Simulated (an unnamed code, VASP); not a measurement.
**Cross-check of TiCoSeSCl2 (1T-CoCl2 under 1T-TiSSe, AA) between VASP and the unnamed code**

Aim: how closely do two programs agree when they are given the same cell, functional and k mesh? The cell is taken from a series of runs on this material, whose earlier steps may have relaxed, scaled, displaced or heated it; both programs get it as it stands.

Program: the unnamed code. Level of theory: plane waves, with VASP 6.6.1 beside it; PBE with D3(BJ), DFT+U. Results are calculated unless marked as measured.

## 1. The starting structure

The cell holds 6 atoms: 2 Cl, 1 Co, 1 Se, 1 Ti and 1 S. Cell: a = 3.488 Å, b = 3.488 Å, c = 26.799 Å, α = 90.0°, β = 90.0°, γ = 120.0°. Vacuum lies along c.

## 2. The unnamed code: single point, PBE with D3(BJ), DFT+U

The unnamed code runs on its default PAW (the set named soft_2) files.

A single point takes one fixed geometry, so differences don't come from the geometry; what else differs is listed under the comparison.

File input.yaml:

```yaml
crystal:
  lattice:
    - [3.4881603815, 0.0, 0.0]
    - [-1.7440801907, 3.0208355028, 0.0]
    - [0.0, 0.0, 26.7988549593]
  atoms:
    - { symbol: Cl, position: [0.6666666667, 0.3333333333, 0.3358352442], spin: 0.11 }
    - { symbol: Co, position: [0.0, 0.0, 0.3872600025], spin: 2.63 }
    - { symbol: Cl, position: [0.3333333333, 0.6666666667, 0.4384138756], spin: 0.11 }
    - { symbol: Se, position: [0.6666666667, 0.3333333333, 0.5547558812] }
    - { symbol: Ti, position: [0.0, 0.0, 0.614670878] }
    - { symbol: S, position: [0.3333333333, 0.6666666667, 0.6641647558] }
magnetization:
  spin_polarized: true
kpoints:
  mp_grid: { grid: [18, 18, 1] }
  band_path:
    path: [[0, 0, 0], [0.5, 0, 0], [0.33333333, 0.33333333, 0], [0, 0, 0]]
    npoints: 16
hamiltonian:
  xc: pbe
  dispersion: d3bj
  hubbard: { sites: [{ species: Co, l: d, u_eff: 4.0 }] }
scf:
  occupations: { method: fermi_dirac, width: 0.05 }
  convergence: { dr2_threshold: 1.0e-10 }
efield:
  axis: 3
  dipole_correction: true
  ramp_position: 0.97
  ramp_width: 0.06
  amplitude: 0
output:
  dos: { projected: true, e_range: [-6, 5] }
  bader: true
  write_potential: true
  write_density: true
  volumetric_format: npy
  elf: true
```

Launch:

```console
$ dft run input.yaml --threads 4 --pin off --max-ram 6144MiB --backend cpu --events-out ev --progress --plain --runs-dir out
```

Numbers of over 12 decimals in the logs are rounded to 6 here.

Log:

```text
Cl: projections on atomic orbitals take those of the free atom [Ne] 3s2 3p5, of charge +0.00 (hamiltonian.pseudopotentials.projection_atoms); the dataset's partial waves leave at most 2.1e-7 of an orbital's norm unspanned inside its sphere
Co: projections on atomic orbitals take those of the free atom [Ne] 3s2 3p6 3d7 4s2, of charge +0.00 (hamiltonian.pseudopotentials.projection_atoms); the dataset's partial waves leave at most 1.4e-6 of an orbital's norm unspanned inside its sphere
Se: projections on atomic orbitals take those of the free atom [Ar] 3d10 4s2 4p4, of charge +0.00 (hamiltonian.pseudopotentials.projection_atoms); the dataset's partial waves leave at most 2.3e-6 of an orbital's norm unspanned inside its sphere
Ti: projections on atomic orbitals take those of the free atom [Ne] 3s2 3p6 3d2 4s2, of charge +0.00 (hamiltonian.pseudopotentials.projection_atoms); the dataset's partial waves leave at most 4.1e-7 of an orbital's norm unspanned inside its sphere
S: projections on atomic orbitals take those of the free atom [Ne] 3s2 3p4, of charge +0.00 (hamiltonian.pseudopotentials.projection_atoms); the dataset's partial waves leave at most 1.6e-7 of an orbital's norm unspanned inside its sphere
Engine: dft, aarch64-unknown-linux-gnu
Pseudopotentials: kind: paw
Pseudopotential: Cl, paw, valence charge 7, recommended cutoff 420 eV (normal), Cl.paw
Pseudopotential: Co, paw, valence charge 17, recommended cutoff 420 eV (normal), Co.paw
Pseudopotential: Se, paw, valence charge 16, recommended cutoff 420 eV (normal), Se.paw
Pseudopotential: Ti, paw, valence charge 12, recommended cutoff 420 eV (normal), Ti.paw
Pseudopotential: S, paw, valence charge 6, recommended cutoff 420 eV (normal), S.paw
Functional definition: PBE
  parameter kappa = 0.804
  parameter beta = 0.066725
  exchange = pbe_x(kappa = kappa, mu = beta*pi^2/3)
  correlation = pbe_c(beta = beta)
Crystal: 6 atoms, lattice volume = 282.384 Å³
Basis set: ecut = 420 eV, 5519 PW (Γ)
Bands: 41, of which v1, the nominal top of the filled ones, is band 33 counted from 1 (32 counted from 0)
Symmetry: 6 space group operations
k-points: 37 of 324 (time reversal used)
Non-local potential: Cl, projectors of the file, l = 0: 2, l = 1: 2, l = 2: 2
Non-local potential: Co, projectors of the file, l = 0: 3, l = 1: 2, l = 2: 3, l = 3: 1
Non-local potential: Se, projectors of the file, l = 0: 2, l = 1: 2, l = 2: 3, l = 3: 1
Non-local potential: Ti, projectors of the file, l = 0: 3, l = 1: 2, l = 2: 3, l = 3: 1
Non-local potential: S, projectors of the file, l = 0: 2, l = 1: 2, l = 2: 2
PAW form: soft (Blöchl's): semilocal exchange-correlation on the pseudo side does not see the compensation charge
PAW one-centre angular grid: Cl, 110 points (default); XC on 64 Gauss nodes
PAW one-centre angular grid: Co, 590 points (default); XC on 64 Gauss nodes
PAW one-centre angular grid: Se, 590 points (default); XC on 64 Gauss nodes
PAW one-centre angular grid: Ti, 590 points (default); XC on 64 Gauss nodes
PAW one-centre angular grid: S, 110 points (default); XC on 64 Gauss nodes
Starting moments: Σ|m| = 2.85 μB on 3 of 6 sites
Initial wavefunctions: pseudopotential atomic-orbital guess
Functional: x = pbe(κ = 0.804, μ = 0.219515), c = pbe(β = 0.066725)
SCF iter   1: F=—  HF=-16160.792587 eV  |F-HF|=—  |Δ(HF+E_count)|=         —  Δρ=2.09e-2 (↑2.09e-2 ↓1.89e-2)  dr2=3.82e0  dr2_m=2.01e-1  M=2.961 μB ∫|m|=2.965 μB  β_m=1.00  ethr=3.10e-3  p=0.000 e·Å  D=5.75e-8 V/Å  ΔV_dip=-0.00 eV  dr2_dipole=4.01e-3  V_vac-E_F(+/−)=6.96/6.96 eV  ⟨swp⟩=10.0  Hψ=14274  notcnv=0
efield: sawtooth ramp at fractional position 0.9700 (set: `efield.ramp_position`, or a place that a band, a saddle search or an elastic batch's reference lends), width 0.0600; the density the first Hamiltonian is built on has a dipole p = 0.000 e·Å; the dipole correction subtracts the counter field D = 5.75e-8 V/Å, which shifts the + side's vacuum level by -0.00 eV against the − side's; the planar-averaged density in the ramp window peaks in size at 8.6e-6 e/Å³
preconditioner: auto → none  [metal: Δε(μ)=0.014 eV  Ē_g=8.470 eV  σ=0.050 eV  W_gap=0.07  n_scr=48 (ndim 8)  ℏωp=13.8 eV  f_vac=0.553  D(μ)=7.39/eV (n_scr^D=48)  sad-step TF]
SCF iter   2: F=—  HF=-16160.639769 eV  |F-HF|=—  |Δ(HF+E_count)|=   1.53e-1  Δρ=2.37e-2 (↑8.84e-3 ↓2.37e-2)  dr2=5.11e0  dr2_m=4.18e-1  M=3.252 μB ∫|m|=3.280 μB  β_m=0.30  ethr=3.10e-3  p=0.000 e·Å  D=1.46e-7 V/Å  ΔV_dip=-0.00 eV  dr2_dipole=1.05e0  V_vac-E_F(+/−)=6.64/6.64 eV  ⟨swp⟩=3.0  Hψ=5388  notcnv=0  defer=142  κ⁻¹=1.0e0(r=1)
[...]
Initial density: read from a saved state, or passed on in memory by an earlier SCF of this step, an earlier step, the calling program or the single point that the run made first
Starting moments: Σ|m| = 2.85 μB on 3 of 6 sites; this step starts from the density that it was given
Initial wavefunctions: those read from a saved state, or passed on in memory by an earlier step or the calling program
iter 1 solved again at ethr=1.00e-12 eV; its pass at ethr=1.54e-6 eV (dr2=4.81e-11 eV) is discarded
SCF iter   1: F=—  HF=-16162.111533 eV  |F-HF|=—  |Δ(HF+E_count)|=         —  Δρ=9.42e-8 (↑9.20e-8 ↓9.42e-8)  dr2=4.86e-11  dr2_m=9.74e-13  M=3.000 μB ∫|m|=3.029 μB  ethr=1.00e-12  p=-0.010 e·Å  D=-6.15e-3 V/Å  ΔV_dip=0.16 eV  dr2_dipole=3.57e-12  V_vac-E_F(+/−)=5.50/5.33 eV  ⟨swp⟩=1.8  Hψ=39781  notcnv=0
efield: sawtooth ramp at fractional position 0.9700 (kept from the solve that this one continues, or follows in the run), width 0.0600; the density the first Hamiltonian is built on has a dipole p = -0.010 e·Å; the dipole correction subtracts the counter field D = -6.15e-3 V/Å, which shifts the + side's vacuum level by +0.16 eV against the − side's; the planar-averaged density in the ramp window peaks in size at 6.2e-6 e/Å³
preconditioner: auto → none  [metal: Δε(μ)=0.078 eV  Ē_g=8.660 eV  σ=0.050 eV  W_gap=0.37  n_scr=48 (ndim 8)  ℏωp=13.8 eV  f_vac=0.560  D(μ)=0.57/eV (n_scr^D=4)]
SCF iter   2: F=—  HF=-16162.109643 eV  |F-HF|=—  |Δ(HF+E_count)|=   1.89e-3  Δρ=2.74e-4 (↑1.72e-4 ↓2.74e-4)  dr2=4.35e-4  dr2_m=1.47e-5  M=3.000 μB ∫|m|=3.029 μB  ethr=1.54e-6  p=-0.010 e·Å  D=-6.38e-3 V/Å  ΔV_dip=0.17 eV  dr2_dipole=3.30e-6  V_vac-E_F(+/−)=5.50/5.33 eV  ⟨swp⟩=1.0  Hψ=35024  notcnv=0
SCF iter   3: F=—  HF=-16162.111542 eV  |F-HF|=—  |Δ(HF+E_count)|=   1.90e-3  Δρ=5.37e-5 (↑3.75e-5 ↓5.37e-5)  dr2=1.49e-4  dr2_m=8.57e-7  M=3.000 μB ∫|m|=3.029 μB  ethr=1.02e-6  p=-0.010 e·Å  D=-6.42e-3 V/Å  ΔV_dip=0.17 eV  dr2_dipole=1.43e-5  V_vac-E_F(+/−)=5.50/5.33 eV  ⟨swp⟩=1.0  Hψ=16963  notcnv=0
SCF iter   4: F=—  HF=-16162.111533 eV  |F-HF|=—  |Δ(HF+E_count)|=   8.82e-6  Δρ=6.47e-6 (↑5.00e-6 ↓6.47e-6)  dr2=1.68e-6  dr2_m=1.18e-8  M=3.000 μB ∫|m|=3.029 μB  ethr=2.36e-7  p=-0.009 e·Å  D=-6.02e-3 V/Å  ΔV_dip=0.16 eV  dr2_dipole=3.18e-7  V_vac-E_F(+/−)=5.50/5.34 eV  ⟨swp⟩=1.0  Hψ=15652  notcnv=0
an SCF along what the orbitals of the run's state read of its open shells (or to have them read: on a GPU, or by another smearing), with 4 of the crystal's symmetry operations given up (91 k-points in place of 37), reached no lower state that the run goes on to. This is no proof of a minimum
WARN: The output density's exchange-correlation potential varies sharply where the density is thin. Do not read a vacuum level from v_tot or v_xc, or from such a field of the output density. On a cell that repeats whose density bears no net charge and no dipole along the vacuum's axis use v_es (v_loc + v_h of the components); under efield.dipole_correction with no amplitude use v_es + v_field, which holds any externa [...]
this state was not tested for a lower state beside it, because the mixer in use, unlike msr1, does not test its closes by its own steps (another_mixer; see scf.mixing.algorithm and scf.lower_state_search)
NSCF: frozen V_eff on 49 k-points
efield: sawtooth ramp at fractional position 0.9700 (kept from the solve that this one continues, or follows in the run), width 0.0600; the density the first Hamiltonian is built on has a dipole p = -0.010 e·Å; the dipole correction subtracts the counter field D = -6.15e-3 V/Å, which shifts the + side's vacuum level by +0.16 eV against the − side's; the planar-averaged density in the ramp window peaks in size at 6.2e-6 e/Å³
SCF converged after 28 iterations
Magnetization: 3.0003 μB (34.0002 up, 30.9998 down)
Absolute magnetization: 3.0266 μB (∫|ρ↑−ρ↓|, with the PAW one-centre terms)
Spin contamination: 0.0183 ħ² per cell (⟨S²⟩ above its minimum at these occupations)
Per-site moments (μB) at R_I (Å): [(0.114713, 1.006617), (2.629093, 1.004929), (0.114312, 1.004929), (0.00125886, 1.062448), (0.00203218, 0.994718), (0.000593773, 0.994718)]
Free energy (F): -16162.111533 eV
Harris-Foulkes:  -16162.111533 eV  (|F-HF|=3.46e-11)
Internal energy: -16162.106576 eV  (E = F + TS)
E sigma→0 (E₀):  -16162.109054 eV
Entropy (-TS):   -0.004957 eV (-0.826 meV/atom)
Fermi energy:    0.305905 eV
Dipole field:    D = -0.006151 V/Å  (p = -0.009599 e·Å, saw-weighted, corrected)
Work function:   Φ+ = 5.4974 eV   Φ− = 5.3326 eV
Levels:          The Fermi level and band energies are counted from a zero that moves with the ramp; work functions are not
--- Per-component energies (eV) ---
  E_band       = -1559.853320
  E_kinetic    = 1261.320259
  E_local      = -69475.606014  (includes V_loc(G=0)·N_el)
  E_nonlocal   = -39.530687
  E_hartree    = 33949.676644
  E_xc         = -668.598546
  E_vxc        = -752.068164  (∫ρ·V_xc dr)
  E_hubbard    = 0.638696  (on-site DFT+U / exact-exchange correction)
  E_vhub       = -13.353403  (the Hubbard potential's part of the band-sum identity)
  E_paw        = -6394.623290  (= ΣΔE_a)
  E_vpaw       = -439.925941  (= ΣTr[D̂ρ^β])
  E_aug_tail   = -0.000220  (compensation charges beyond the density's cutoff)
  E_efield     = 0.000030  (sawtooth field / dipole correction)
  E_vefield    = -0.042749  (∫n·V_field dr)
  E_ewald      = 25206.233007
  E_disp       = -1.616454  (pairwise vdW)
  E_smearing   = -0.004957  (= −TS)
  E_closure    = 0.000000  (closes the sum)
  Σ components = -16162.111533   (vs F -16162.111533, Δ=0.00e0)
--- Band table (eV; the first three rows and the last of 74) ---
  k-point 0 ↑: bands = [... 29 lower, -1.6455, -1.6455, -1.0238, 0.5693, 0.5693, 0.6832, 0.6832, 1.3250, ... 4 higher]
  k-point 1 ↑: bands = [... 29 lower, -1.7574, -1.6626, -0.9344, 0.1145, 0.2651, 0.8462, 0.9775, 1.4342, ... 4 higher]
  k-point 2 ↑: bands = [... 29 lower, -2.0487, -1.7048, -0.7886, -0.5482, -0.0718, 0.8557, 1.2807, 1.6216, ... 4 higher]
  k-point 36 ↓: bands = [... 29 lower, -2.1190, -1.9956, 1.1600, 1.3117, 1.5948, 1.6719, 1.7563, 1.8416, ... 4 higher]
Occupation matrices written to <dir>
--- Bader charges: 6 sites ---
  site symbol  charge [e]  shift [e]    m [muB]
     0     Cl     -0.5928     0.0029     0.1597
     1     Co      1.1836     0.0056     2.6773
     2     Cl     -0.5967     0.0028     0.1563
     3     Se     -0.7489     0.0002     0.0033
     4     Ti      1.6743     0.0003     0.0024
     5      S     -0.9195     0.0005     0.0012
  estimated error of the sums over rays = 6.5e-4 e
```

Run time: 3.5 min. Hardware: 4 threads of Arm Neoverse V1, shared host; peak memory 4.2 GiB.

The column dr2 measures how far the density is from self-consistency, as an energy; F and HF (Harris–Foulkes) agree once it is small.

[end of part 1 of 2]

[Lines on the potential files, build, host, timing and source positions are cut from VASP's logs without a mark.]

[Logs are printed without paths, hosts, clocks, repeated set-up lines and the standing remarks that a program may print on its own settings, such as how far it seeks lower states.]

[Hosts, paths, dates, database ids (printed as entryN), source tags and the programs' standing remarks are cut or masked in the printed files.]

[VASP runs that did not converge can be left out without a line of their own.]
